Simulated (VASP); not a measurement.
These are modified Becke-Johnson potential (mBJ), VASP's PBE PAW potentials (set 64) (plane waves; VASP) values and carry that method's errors.

VASP ran on this input.

**KPOINTS**
```
Automatic
0
gamma
 4 5 5
```

**POSCAR**
```
Sn
1
    6.1829294579     0.0000000000     0.0000000000
    0.0000000000     4.6204062252     0.0000000000
    0.0000000000     0.0000000000     4.7566554108
Sn
4
Direct
  0.0029860426   1.0000000000   0.0000000000
  0.2470139574   0.0000000000   0.5000000000
  0.5029860426   0.5000000000   0.5000000000
  0.7470139574   0.5000000000   0.0000000000
```

**KPOINTS_OPT**
```
k-points along high-symmetry lines
15
Line-mode
Reciprocal
  0.000000   0.000000   0.000000 ! GAMMA
  0.500000   0.500000   0.000000 ! S

  0.000000   0.000000   0.000000 ! GAMMA
  0.000000   0.000000   0.500000 ! Z

  0.000000   0.000000   0.000000 ! GAMMA
  0.500000   0.000000   0.000000 ! X

  0.000000   0.000000   0.000000 ! GAMMA
  0.000000   0.500000   0.000000 ! Y

  0.000000   0.000000   0.000000 ! GAMMA
  0.500000   0.000000   0.500000 ! U

  0.000000   0.000000   0.000000 ! GAMMA
  0.000000   0.500000   0.500000 ! T

  0.500000   0.500000   0.000000 ! S
  0.500000   0.500000   0.500000 ! R

  0.000000   0.000000   0.500000 ! Z
  0.500000   0.500000   0.500000 ! R
```

INCAR:
```
# general
SYSTEM  = Sn
PREC    = Accurate
ENCUT   = 400   # plane-wave cut-off (eV)
LREAL   = .False.
LASPH   = .True.

# electronic loop
EDIFF   = 1E-6   # SCF stop (eV)
NELM    = 200
ALGO    = Normal
LMAXMIX = 4   # l cut-off of mixed one-centre charges
LMIXTAU = .True.

# smearing
ISMEAR  = 0   # Gaussian
SIGMA   = 0.05

# functional
METAGGA = MBJ

# ions
ISIF    = 0

# output
LWAVE   = .False.
LCHARG  = .False.
LORBIT  = 11   # lm-projected
```

POTCAR, in this order: Sn_d (PBE.64 set). Program: vasp_std. Read from the step before: WAVECAR.

Output

**OSZICAR**
```
       N       E                     dE             d eps       ncg     rms          rms(c)
DAV:   1     0.117539504145E+04    0.11754E+04   -0.25587E+00  2409   0.144E+01    0.134E+00
DAV:   2     0.117521258948E+04   -0.18245E+00   -0.15274E+00  1782   0.850E+00    0.193E+00
DAV:   3     0.117528224663E+04    0.69657E-01   -0.10231E-01  2896   0.163E+00    0.194E+00
DAV:   4     0.117537259412E+04    0.90347E-01   -0.10437E-02  2046   0.813E-01    0.178E+00
DAV:   5     0.117615397279E+04    0.78138E+00   -0.35357E-02  2051   0.173E+00    0.437E-01
DAV:   6     0.117644164870E+04    0.28768E+00   -0.54149E-02  1803   0.208E+00    0.339E-01
DAV:   7     0.117649392537E+04    0.52277E-01   -0.69355E-03  2020   0.494E-01    0.448E-01
DAV:   8     0.117652592015E+04    0.31995E-01   -0.33138E-03  2042   0.326E-01    0.410E-01
DAV:   9     0.117644843941E+04   -0.77481E-01   -0.21804E-02  2191   0.144E+00    0.109E-01
DAV:  10     0.117650612939E+04    0.57690E-01   -0.16460E-03  1856   0.283E-01    0.955E-02
DAV:  11     0.117649537702E+04   -0.10752E-01   -0.44152E-04  2555   0.241E-01    0.707E-02
DAV:  12     0.117649970357E+04    0.43266E-02   -0.94080E-05  2109   0.993E-02    0.830E-02
DAV:  13     0.117653153239E+04    0.31829E-01   -0.13853E-03  1824   0.319E-01    0.740E-02
DAV:  14     0.117652082737E+04   -0.10705E-01   -0.41785E-04  1820   0.169E-01    0.363E-02
DAV:  15     0.117653180917E+04    0.10982E-01   -0.86264E-05  1825   0.832E-02    0.401E-02
DAV:  16     0.117652199253E+04   -0.98166E-02   -0.70455E-05  2437   0.878E-02    0.189E-02
DAV:  17     0.117651841970E+04   -0.35728E-02   -0.42785E-06  1395   0.135E-02    0.157E-02
DAV:  18     0.117651078570E+04   -0.76340E-02   -0.19083E-05  2372   0.479E-02    0.499E-03
DAV:  19     0.117651074745E+04   -0.38247E-04   -0.44503E-06  1500   0.169E-02    0.450E-03
DAV:  20     0.117650938190E+04   -0.13656E-02   -0.94306E-07   942   0.688E-03    0.186E-03
DAV:  21     0.117650913908E+04   -0.24282E-03   -0.40176E-07   926   0.709E-03    0.187E-03
DAV:  22     0.117650900147E+04   -0.13761E-03   -0.32382E-07   922   0.382E-03    0.164E-03
DAV:  23     0.117650852556E+04   -0.47591E-03   -0.17105E-07   924   0.320E-03    0.693E-04
DAV:  24     0.117650825141E+04   -0.27415E-03   -0.54143E-08   924   0.141E-03    0.429E-04
DAV:  25     0.117650823001E+04   -0.21396E-04   -0.21677E-08   923   0.844E-04    0.434E-04
DAV:  26     0.117650824943E+04    0.19417E-04   -0.10483E-08   921   0.571E-04    0.471E-04
DAV:  27     0.117650818500E+04   -0.64428E-04   -0.15843E-08   921   0.111E-03    0.259E-04
DAV:  28     0.117650809741E+04   -0.87587E-04   -0.79717E-09   921   0.826E-04    0.108E-04
DAV:  29     0.117650804957E+04   -0.47843E-04   -0.22303E-09   921   0.344E-04    0.775E-05
DAV:  30     0.117650803817E+04   -0.11397E-04   -0.96946E-10   921   0.220E-04    0.671E-05
DAV:  31     0.117650802835E+04   -0.98172E-05   -0.46825E-10   921   0.147E-04    0.620E-05
DAV:  32     0.117650798711E+04   -0.41242E-04   -0.43125E-10   921   0.154E-04    0.833E-05
DAV:  33     0.117650800040E+04    0.13289E-04   -0.47647E-10   921   0.238E-04    0.469E-05
DAV:  34     0.117650800842E+04    0.80211E-05   -0.20652E-10   921   0.818E-05    0.344E-05
DAV:  35     0.117650800364E+04   -0.47802E-05   -0.96116E-11   921   0.943E-05    0.388E-05
DAV:  36     0.117650800457E+04    0.93127E-06   -0.75652E-11   921   0.775E-05
   1 F= 0.11765080E+04 E0= 0.11765080E+04  d E =-.591855E-08
       N       E                     dE             ncg
       N       E                     dE             ncg
       N       E                     dE             ncg
       N       E                     dE             ncg
       N       E                     dE             ncg
```

### OUTCAR
```
------------------------ aborting loop because EDIFF is reached ----------------------------------------
  volume of cell :      135.89
      direct lattice vectors                 reciprocal lattice vectors
     6.182929458  0.000000000  0.000000000     0.161735631  0.000000000  0.000000000
     0.000000000  4.620406225  0.000000000     0.000000000  0.216431186  0.000000000
     0.000000000  0.000000000  4.756655411     0.000000000  0.000000000  0.210231752
 POSITION                                       TOTAL-FORCE (eV/Angst)
 -----------------------------------------------------------------------------------
      0.01846      0.00000      0.00000        -0.132278     -0.000000      0.000000
      1.52727      0.00000      2.37833         0.132278     -0.000000     -0.000000
      3.10993      2.31020      2.37833        -0.132278      0.000000      0.000000
      4.61873      2.31020      0.00000         0.132278      0.000000     -0.000000
 -----------------------------------------------------------------------------------
    total drift:                               -0.000000     -0.000000     -0.000000
  FREE ENERGIE OF THE ION-ELECTRON SYSTEM (eV)
  ---------------------------------------------------
  free  energy   TOTEN  =      1176.5080045744 eV

  energy  without entropy=     1176.5080045803  energy(sigma->0) =     1176.50800458

     CMBJ =    1.0000

     CMBJA=   -0.0120

     CMBJB=    1.0230

     CMBJE=    0.5000

    CMBJ =    1.1957

 total charge

# of ion       s       p       d       tot
------------------------------------------
    1        1.032   1.254   9.969  12.254
    2        1.032   1.254   9.969  12.254
    3        1.032   1.254   9.969  12.254
    4        1.032   1.254   9.969  12.254
--------------------------------------------------
tot          4.126   5.015  39.876  49.017
```
(Selected blocks of OUTCAR.)

**OUTCAR**
```
 val. band max:        5.6982559553   @ k =   0.0000   0.0000   0.0000

 cond. band min:       6.0368568712   @ k =   0.0000   0.0000   0.0000


 Fermi energy:         5.8675482166

 k-point     1 :       0.0000    0.0000    0.0000
  band No.  band energies     occupation
      1     -16.5349      2.00000
      2     -16.5105      2.00000
      3     -16.5082      2.00000
      4     -16.4984      2.00000
      5     -16.4636      2.00000
      6     -16.3999      2.00000
      7     -16.3986      2.00000
      8     -16.3789      2.00000
      9     -16.3706      2.00000
     10     -16.2350      2.00000
     11     -16.2343      2.00000
     12     -16.2188      2.00000
     13     -16.1907      2.00000
     14     -16.1587      2.00000
     15     -16.1268      2.00000
     16     -16.1146      2.00000
     17     -16.0986      2.00000
     18     -16.0864      2.00000
     19     -16.0761      2.00000
     20     -16.0667      2.00000
     21      -4.8484      2.00000
     22      -1.6162      2.00000
     23      -1.5260      2.00000
     24       2.8653      2.00000
     25       3.1373      2.00000
     26       5.4339      2.00000
     27       5.4629      2.00000
     28       5.6983      2.00000
     29       6.0369      0.00000
     30       6.3579      0.00000
     31       6.7555      0.00000
     32       7.8211      0.00000
     33       8.0006      0.00000

 k-point     2 :       0.2500    0.0000    0.0000
  band No.  band energies     occupation
      1     -16.5300      2.00000
      2     -16.5045      2.00000
      3     -16.5043      2.00000
      4     -16.5023      2.00000
      5     -16.4715      2.00000
      6     -16.4375      2.00000
      7     -16.3859      2.00000
      8     -16.3823      2.00000
      9     -16.3003      2.00000
     10     -16.2967      2.00000
     11     -16.2718      2.00000
     12     -16.1733      2.00000
     13     -16.1532      2.00000
     14     -16.1471      2.00000
     15     -16.1437      2.00000
...
```

mBJ is a potential without an energy functional, so only the levels count. Unless said otherwise, spin-orbit coupling is left out, though it shifts the bands of the heavy elements here.

The compound is Sn in the diamond structure, grey tin, stable below 13 °C. This cell is a hypothetical, orthorhombically distorted form of it: its axes are 6.18, 4.62 and 4.76 Å, where the cubic crystal would have two equal short axes and a long one √2 times as long. The band edges printed in OUTCAR are those of the 4 × 5 × 5 mesh alone. Once the k-points along the lines of KPOINTS_OPT are counted too, no gap is left, and the cell is a metal at this level.
